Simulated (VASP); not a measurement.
Given:

```yaml
crystal:
  lattice:
    - [0.00000, 2.97794, 2.97794]
    - [2.97794, 0.00000, 2.97794]
    - [2.97794, 2.97794, 0.00000]
  atoms:
    - { symbol: Hg, position: [0.00000, 0.00000, 0.00000] }
    - { symbol: Se, position: [0.25000, 0.25000, 0.25000] }
```

Level of theory: LDA (Ceperley-Alder, Perdew-Zunger), VASP's LDA PAW potentials (set 64) (plane waves; VASP). Run with 520 eV cut-off, 10×10×10 Γ-centred mesh, first-order Methfessel-Paxton smearing of 0.10 eV, potentials Hg Se.

**Question.** Give the stress tensor in GPa (positive for a compressed cell).

**Answer.** 
```
4.20  0.00  0.00
0.00  4.20  0.00
0.00  0.00  4.20
```
The pressure is its mean diagonal, 4.20 GPa.

The compound is HgSe in the zinc blende structure. This cell is one point of a volume scan, at 0.94 of the reference volume.
